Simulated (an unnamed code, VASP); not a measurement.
# Y2CO2 in two plane-wave programs, part 2 of 2

Aim: how closely do two programs agree when they are given the same cell, functional and k mesh? The cell is taken from a series of runs on this material, whose earlier steps may have relaxed, scaled, displaced or heated it; both programs get it as it stands.

VASP 6.6.1 and the unnamed code.

So far. Step 2 (VASP: single point, PBEsol): The run ends at a pressure of 1.65 GPa, with forces up to 5.4 eV/Å.

**3. The unnamed code: single point, PBEsol**

Level of this step: the unnamed code beside VASP: Kohn-Sham DFT, plane waves, PBEsol (unnamed code).

The unnamed code runs on its default PAW (the set named soft_2) files.

The same cell, functional, mesh and smearing now go to the unnamed code, which takes its cutoff from its data sets.

input.yaml reads:

```yaml
crystal:
  lattice:
    - [3.6, 0.0, 0.0]
    - [-1.8, 3.11769, 0.0]
    - [0.0, 0.0, 20.0]
  atoms:
    - { symbol: C, position: [0.0, 0.0, 0.5] }
    - { symbol: "Y", position: [0.333333, 0.666667, 0.56] }
    - { symbol: "Y", position: [0.666667, 0.333333, 0.44] }
    - { symbol: O, position: [0.666667, 0.333333, 0.61] }
    - { symbol: O, position: [0.333333, 0.666667, 0.39] }
  periodic: [true, true, false]
kpoints:
  mp_grid: { grid: [6, 6, 1] }
hamiltonian:
  xc: pbesol
scf:
  occupations: { method: gaussian, width: 0.1 }
output:
  forces: true
  stress: true
  eigenvalues: true
```

The run is started by

```
dft run input.yaml --threads 8 --pin off --max-ram 14336MiB --backend cpu --events-out ev --progress --plain --runs-dir out
```

Numbers of over 12 decimals in the logs are rounded to 6 here.

The log of the run:

```text
Warning: crystal.periodic: the lattice vector that does not repeat stood 0.000° off the slab's normal, 20.000 Å along it as the deck builds it. The run solves the slab on a vector along the normal, 32.600 Å long, with every atom where it was (on the deck's vector they left 15.60 Å outside them, and the widest stretch free of ions among them is 1.20 Å). A fractional position that the run reports is one of the run's ce [...]
Warning: the atoms were moved onto the symmetric positions of the space group found under crystal.symmetry.tolerance 1.0e-5 (fractional; no operation is sought that the atoms, as they stand in a round, miss by more than twice it, and no atom is moved by as much as it), and the run uses the moved positions. Before a round's move an operation carried an atom to 3.60e-6 Å from where it should land, the largest such dist [...]
crystal.periodic: the lattice vector that does not repeat stood 0.000° off the slab's normal, 20.000 Å along it as the deck builds it. The run solves the slab on a vector along the normal, 32.600 Å long, with every atom where it was (on the deck's vector they left 15.60 Å outside them, and the widest stretch free of ions among them is 1.20 Å). A fractional position that the run reports is one of the run's cell, which [...]
Engine: dft, aarch64-unknown-linux-gnu
Pseudopotentials: kind: paw
Pseudopotential: C, paw, valence charge 4, recommended cutoff 420 eV (normal), C.paw
Pseudopotential: Y, paw, valence charge 11, recommended cutoff 420 eV (normal), Y.paw
Pseudopotential: O, paw, valence charge 6, recommended cutoff 420 eV (normal), O.paw
Functional definition: PBEsol
  exchange = pbesol_x
  correlation = pbesol_c
Crystal: 5 atoms, lattice volume = 365.892 Å³
Basis set: ecut = 420 eV, 7021 PW (Γ), exchange–correlation on 50×50×450 points (8 copies of the dense FFT grid, shifted against one another)
Bands: 24, of which v1, the nominal top of the filled ones, is band 19 counted from 1 (18 counted from 0)
Symmetry: 12 space group operations
Space group: P-3m1 (ITA 164), of the structure as read, at distance tolerance 7.2e-5 Å
k-points: 7 of 36
Non-local potential: C, projectors of the file, l = 0: 2, l = 1: 2, l = 2: 1
Non-local potential: Y, projectors of the file, l = 0: 3, l = 1: 2, l = 2: 2, l = 3: 1
Non-local potential: O, projectors of the file, l = 0: 2, l = 1: 2, l = 2: 1
PAW form: soft (Blöchl's): semilocal exchange-correlation on the pseudo side does not see the compensation charge
PAW frozen core: C, regenerated for the run's functional, and the local potential with it (the file was generated under x = pbe(κ = 0.804, μ = 0.219515), c = pbe(β = 0.066725))
PAW frozen core: Y, regenerated for the run's functional, and the local potential with it (the file was generated under x = pbe(κ = 0.804, μ = 0.219515), c = pbe(β = 0.066725))
PAW frozen core: O, regenerated for the run's functional, and the local potential with it (the file was generated under x = pbe(κ = 0.804, μ = 0.219515), c = pbe(β = 0.066725))
PAW one-centre angular grid: C, 110 points (default); XC on 64 Gauss nodes
PAW one-centre angular grid: Y, 590 points (default); XC on 64 Gauss nodes
PAW one-centre angular grid: O, 110 points (default); XC on 64 Gauss nodes
Initial density: superposition of atomic densities (neutral atoms: chi_scale 0, normalization atom), corrected by the library's trained network
Initial wavefunctions: pseudopotential atomic-orbital guess
Functional: x = pbesol(κ = 0.804, μ = 0.123457), c = pbesol(β = 0.046)
SCF iter   1: F=—  HF=-8960.209726 eV  |F-HF|=—  |Δ(HF+E_count)|=         —  Δρ=1.49e-2  dr2=1.60e0  ethr=1.77e-3  ⟨swp⟩=10.4  Hψ=1235  notcnv=0
preconditioner: auto → LDOS  [insulator: Δε(μ)=0.108 eV  Ē_g=14.230 eV  σ=0.100 eV  W_gap=0.53  n_scr=18 (ndim 8)  ℏωp=11.3 eV  f_vac=0.774  D(μ)=4.50/eV (n_scr^D=14)  ε∞_Penn≈1.6  β→1.0]
SCF iter   2: F=—  HF=-8960.074220 eV  |F-HF|=—  |Δ(HF+E_count)|=   1.36e-1  Δρ=6.32e-3  dr2=3.30e-1  ethr=1.77e-3  ⟨swp⟩=2.6  Hψ=301  notcnv=0
SCF iter   3: F=—  HF=-8960.042100 eV  |F-HF|=—  |Δ(HF+E_count)|=   3.21e-2  Δρ=4.61e-3  dr2=1.29e-1  ethr=8.69e-4  ⟨swp⟩=2.7  Hψ=220  notcnv=0
SCF iter   4: F=—  HF=-8960.032470 eV  |F-HF|=—  |Δ(HF+E_count)|=   9.63e-3  Δρ=1.25e-3  dr2=9.30e-3  ethr=3.40e-4  ⟨swp⟩=1.9  Hψ=231  notcnv=0
SCF iter   5: F=—  HF=-8960.031809 eV  |F-HF|=—  |Δ(HF+E_count)|=   6.62e-4  Δρ=3.87e-4  dr2=6.32e-4  ethr=2.45e-5  ⟨swp⟩=3.3  Hψ=313  notcnv=0
SCF iter   6: F=—  HF=-8960.031850 eV  |F-HF|=—  |Δ(HF+E_count)|=   4.13e-5  Δρ=1.89e-4  dr2=1.21e-4  ethr=1.66e-6  ⟨swp⟩=3.4  Hψ=376  notcnv=0
SCF iter   7: F=—  HF=-8960.031827 eV  |F-HF|=—  |Δ(HF+E_count)|=   2.33e-5  Δρ=4.95e-5  dr2=1.05e-5  ethr=3.18e-7  ⟨swp⟩=3.0  Hψ=358  notcnv=0
SCF iter   8: F=—  HF=-8960.031806 eV  |F-HF|=—  |Δ(HF+E_count)|=   2.05e-5  Δρ=1.24e-5  dr2=7.58e-7  ethr=2.77e-8  ⟨swp⟩=3.3  Hψ=374  notcnv=0
SCF iter   9: F=-8960.031806 eV  HF=-8960.031806 eV  |F-HF|=4.11e-8  |Δ(HF+E_count)|=   2.06e-8  Δρ=2.18e-6  dr2=2.61e-8  ethr=2.63e-10  ⟨swp⟩=14.4  Hψ=1135  notcnv=0
SCF 1 converged in 9 iterations: F = -8960.031806 eV  dr2 = 2.61e-8
  greatest PAW one-centre occupation: 0.993 electrons in one spin orbital (limit 2), on the Y atom at site 2 (counted from 0), in its partial waves of l = 0
SCF converged after 9 iterations
Free energy (F): -8960.031806 eV
Harris-Foulkes:  -8960.031806 eV  (|F-HF|=4.11e-8)
Internal energy: -8960.004736 eV  (E = F + TS)
E sigma→0 (E₀):  -8960.018271 eV
Entropy (-TS):   -0.027071 eV (-5.414 meV/atom)
Fermi energy:    -6.940917 eV
--- Per-component energies (eV) ---
  E_band       = -771.656842
  E_kinetic    = 1049.569870
  E_local      = -75055.262674  (includes V_loc(G=0)·N_el)
  E_nonlocal   = 227.391595
  E_hartree    = 36918.769882
  E_xc         = -539.380645
  E_vxc        = -645.872033  (∫ρ·V_xc dr)
  E_paw        = -5944.988915  (= ΣΔE_a)
  E_vpaw       = -185.047332  (= ΣTr[D̂ρ^β])
  E_aug_tail   = 0.004726  (compensation charges beyond the density's cutoff)
  E_ewald      = 34383.502202
  E_core_change = 0.389222  (= ΣΔE_core)
  E_smearing   = -0.027071  (= −TS)
  E_closure    = -0.000000  (closes the sum)
  Σ components = -8960.031806   (vs F -8960.031806, Δ=0.00e0)
--- Forces (eV/Å), atoms counted from 1 ---
  atom   1  C      0.00000000     0.00000000     0.00000000
  atom   2  Y      0.00000000    -0.00000000     5.39227433
  atom   3  Y     -0.00000000     0.00000000    -5.39227433
  atom   4  O     -0.00000000     0.00000000    -1.93493110
  atom   5  O      0.00000000    -0.00000000     1.93493110
  max |Σ_I F_I| component: 4.44e-16 eV/Å
--- 2D stress c σ (N/m, compression-positive) ---
        1.905019       0.000000       0.000000
        0.000000       1.905019       0.000000
        0.000000       0.000000       0.000000
  P = ½ c Tr σ = 1.9050 N/m
--- Band table (eV; the first three rows and the last of 7) ---
  k-point 0: bands = [... 15 lower, -8.8887, -8.5010, -6.8799, -6.5938, -6.5938, -3.3143, -3.3143, -2.1859, ... 1 higher]
  k-point 1: bands = [... 15 lower, -8.7888, -8.3731, -7.2908, -6.9274, -6.6239, -3.4003, -2.6931, -2.0972, ... 1 higher]
  k-point 2: bands = [... 15 lower, -8.6452, -8.6338, -7.2275, -7.1725, -6.8013, -3.8775, -1.5257, -1.5218, ... 1 higher]
  k-point 6: bands = [... 15 lower, -8.4321, -8.4321, -7.4222, -7.2722, -7.2722, -2.5146, -2.2991, -2.2991, ... 1 higher]
```

Elapsed: 1.4 s, on 8 threads of Arm Neoverse V2, shared host; peak memory 0.73 GiB.

**4. Comparison**

Known differences besides the potentials themselves: the unnamed code cuts the interaction across the vacuum, VASP repeats the sheet with a dipole correction (LDIPOL); the cutoff is 420 eV in the unnamed code and 520 eV in VASP; the unnamed code makes its cores anew for this functional, VASP keeps those of its PBE data sets. Total energies have different zeros and are not compared.

Forces (eV/Å; atoms numbered as in POSCAR):

| atom | unnamed code x, y, z | VASP x, y, z |
| --- | --- | --- |
| C1 | 0.000, 0.000, 0.000 | 0.000, 0.000, 0.000 |
| Y2 | 0.000, 0.000, 5.392 | 0.000, 0.000, 5.383 |
| Y3 | 0.000, 0.000, -5.392 | 0.000, 0.000, -5.383 |
| O4 | 0.000, 0.000, -1.935 | 0.000, 0.000, -1.930 |
| O5 | 0.000, 0.000, 1.935 | 0.000, 0.000, 1.930 |

The forces differ by 3.8 meV/Å r.m.s., which is 0.2 % of the r.m.s. force of 2.088 eV/Å (both taken over all components). Where the cell holds vacuum, a pressure given here is an average over it and none of the material.

**5. What came out**

- r.m.s. force difference (single point, PBEsol): 0.18 % of the r.m.s. force

The r.m.s. force difference is 0.18 % of the r.m.s. force (single point, PBEsol), within the 3 % picked in this series as the mark of a large difference. Such differences can come from data sets, numerical settings and the points named under the comparisons, not from the functional's error against experiment.

[Lines on the potential files, build, host, timing and source positions are cut from VASP's logs without a mark.]

[Logs are printed without paths, hosts, clocks, repeated set-up lines and the standing remarks that a program may print on its own settings, such as how far it seeks lower states.]

[Hosts, paths, dates, database ids (printed as entryN), source tags and the programs' standing remarks are cut or masked in the printed files.]

[VASP runs that did not converge can be left out without a line of their own.]
